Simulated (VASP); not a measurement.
# SnBr2 (space group P-3m1): computed properties

The numbers are results of LDA (Ceperley-Alder, Perdew-Zunger), VASP's LDA PAW potentials (set 64) (plane waves; VASP), not measurements.

| Quantity | Value |
|---|---|
| space group | P-3m1 (164) |
| cell | a = 4.205 Å, b = 4.205 Å, c = 6.110 Å, α = 90.00°, β = 90.00°, γ = 120.00° |
| volume per atom | 31.19 Å³/atom |
| band gap (over mesh and band path) | 1.55 eV |
| smallest direct gap (over mesh and band path) | 1.60 eV |
| Hill bulk modulus | 20.1 GPa |
| Hill shear modulus | 8.7 GPa |
| Poisson's ratio | 0.310 |
| band-edge character | indirect, H to A |
| density | 4.94 g/cm³ |
| optical Γ-point spectrum | 69 (×2), 103 (×2), 127, 155 cm⁻¹ |

```cif
data_Br2Sn
_chemical_formula_sum 'Sn1 Br2'
_space_group_name_H-M_alt 'P-3m1'
_space_group_IT_number 164
_space_group_name_Hall '-P 3 2"'
_cell_length_a 4.20549
_cell_length_b 4.20549
_cell_length_c 6.10988
_cell_angle_alpha 90.000
_cell_angle_beta 90.000
_cell_angle_gamma 120.000
loop_
_atom_site_label
_atom_site_type_symbol
_atom_site_symmetry_multiplicity
_atom_site_Wyckoff_symbol
_atom_site_fract_x
_atom_site_fract_y
_atom_site_fract_z
_atom_site_occupancy
Sn1 Sn 1 b 0.00000 0.00000 0.50000 1
Br1 Br 2 d 0.66667 0.33333 0.22540 1
```

Unless said otherwise, spin-orbit coupling is left out, though it shifts the bands of the heavy elements here.

The structure comes from a computed database's SnBr2 entry (P-3m1); how it stands against other phases isn't given here. It was relaxed first, which changed the volume by -12 %. Symmetry was kept, so distortions that lower it aren't found.
